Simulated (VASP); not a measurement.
VASP input:

POSCAR:
```
NbTl3Se4
1
   -3.9787550000     3.9787550000     3.9787550000
    3.9787550000    -3.9787550000     3.9787550000
    3.9787550000     3.9787550000    -3.9787550000
Nb Tl Se
1 3 4
Direct
  0.0000000000   0.0000000000   0.0000000000
  0.5000000000   0.5000000000   0.0000000000
  0.0000000000   0.5000000000   0.5000000000
  0.5000000000   0.0000000000   0.5000000000
  0.6497000000   0.6497000000   0.6497000000
  0.3503000000   0.0000000000   0.0000000000
  0.0000000000   0.0000000000   0.3503000000
  0.0000000000   0.3503000000   0.0000000000
```

### INCAR
```
SYSTEM = NbTl3Se4
PREC = Accurate; ENCUT = 300; LREAL = .FALSE.
LASPH = .TRUE.
EDIFF = 1E-6; NELM = 100; ALGO = Normal
LMAXMIX = 4
ISMEAR = 0; SIGMA = 0.01
GGA = PS
ISIF = 2
LWAVE = .FALSE.; LCHARG = .FALSE.
```

### KPOINTS
```
Automatic mesh
0
Gamma
3 3 3
0 0 0
```

POTCAR, in this order: Nb_sv Tl_d Se (PBE.64 set). Program: vasp_std.

Translate this PBEsol calculation to Quantum ESPRESSO's pw.x.

One equivalent input (not run):
```
&CONTROL
  calculation = 'scf'
  pseudo_dir = './pseudo'
  outdir = './out'
  tprnfor = .true.
  tstress = .true.
/
&SYSTEM
  ibrav = 0
  nat = 8
  ntyp = 3
  ecutwfc = 86
  occupations = 'smearing'
  smearing = 'gaussian'
  degauss = 0.000735
  input_dft = 'pbesol'
/
&ELECTRONS
  conv_thr = 7.3e-08
  electron_maxstep = 100
/
ATOMIC_SPECIES
  Nb 92.906 Nb.upf
  Tl 204.380 Tl.upf
  Se 78.971 Se.upf
CELL_PARAMETERS angstrom
    -3.9787550    3.9787550    3.9787550
     3.9787550   -3.9787550    3.9787550
     3.9787550    3.9787550   -3.9787550
ATOMIC_POSITIONS crystal
  Nb   0.0000000  0.0000000  0.0000000
  Tl   0.5000000  0.5000000  0.0000000
  Tl   0.0000000  0.5000000  0.5000000
  Tl   0.5000000  0.0000000  0.5000000
  Se   0.6497000  0.6497000  0.6497000
  Se   0.3503000  0.0000000  0.0000000
  Se   0.0000000  0.0000000  0.3503000
  Se   0.0000000  0.3503000  0.0000000
K_POINTS automatic
  3 3 3 0 0 0
```
Limits of the translation: the potentials are each code's own (VASP's PAW set, PseudoDojo norm-conserving files in pw.x), so ENCUT and ecutwfc are chosen apart and not converted; conv_thr bounds pw.x's estimated SCF error, while EDIFF bounds the energy change between steps.

The structure comes from a computed database's NbTl3Se4 entry (I-43m); how it stands against other phases isn't given here. The cell was not relaxed at this level.
